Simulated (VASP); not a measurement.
A convergence study with VASP on Cu (fcc): one setting is varied, all else stays as given below, so the limit is that of these other settings. The cell's lengths are 1 % over those of the tabulated start, so it is off equilibrium.

```
CELL_PARAMETERS angstrom
      0.00000     1.82305     1.82305
      1.82305     0.00000     1.82305
      1.82305     1.82305     0.00000
ATOMIC_POSITIONS crystal
  Cu 0.00000 0.00000 0.00000
```

Method: PBE GGA, VASP's PBE PAW potentials (set 64) (plane waves; VASP 6.6.1). The tightest run used: 1000 eV cut-off, 19×19×19 Γ-centred mesh, first-order Methfessel-Paxton smearing of 0.10 eV, potentials Cu.

Problem. The settings run are ENCUT = 150; ENCUT = 200; ENCUT = 250; ENCUT = 300; ENCUT = 350; ENCUT = 400; ENCUT = 450; ENCUT = 500; ENCUT = 550; ENCUT = 600; ENCUT = 650; ENCUT = 700; ENCUT = 750; ENCUT = 800; ENCUT = 850; ENCUT = 1000. From which on does the stress (every component) stay within 0.10 GPa of the tightest run?

Solution. From ENCUT = 550 on: it is off by 0.01 there and by no more than 0.08 in any finer run, while ENCUT = 500 is off by 0.20.
```
setting       E (eV/atom)  pressure (GPa)  plane waves  difference judged (GPa)
------------  -----------  --------------  -----------  -----------------------
ENCUT = 150       21.8136        -2068.52           59                  2067.17
ENCUT = 200       -1.7339         -305.22           84                   303.86
ENCUT = 250       -3.6110          -40.98          116                    39.62
ENCUT = 300       -3.7255           -4.19          153                     2.83
ENCUT = 350       -3.7313           -1.41          190                     0.06
ENCUT = 400       -3.7262           -2.15          229                     0.80
ENCUT = 450       -3.7244           -2.04          276                     0.68
ENCUT = 500       -3.7248           -1.56          331                     0.20
ENCUT = 550       -3.7251           -1.34          366                     0.01
ENCUT = 600       -3.7250           -1.36          416                     0.01
ENCUT = 650       -3.7248           -1.43          471                     0.08
ENCUT = 700       -3.7247           -1.43          532                     0.08
ENCUT = 750       -3.7248           -1.39          578                     0.03
ENCUT = 800       -3.7249           -1.35          636                     0.01
ENCUT = 850       -3.7250           -1.34          701                     0.01
ENCUT = 1000      -3.7247           -1.35          893                     0.00
```

Left out are rungs that failed or repeat a setting and relaxations that didn't move; long series are thinned to 24 rows.

The compound is Cu in the fcc structure. The cell was not relaxed at this level.
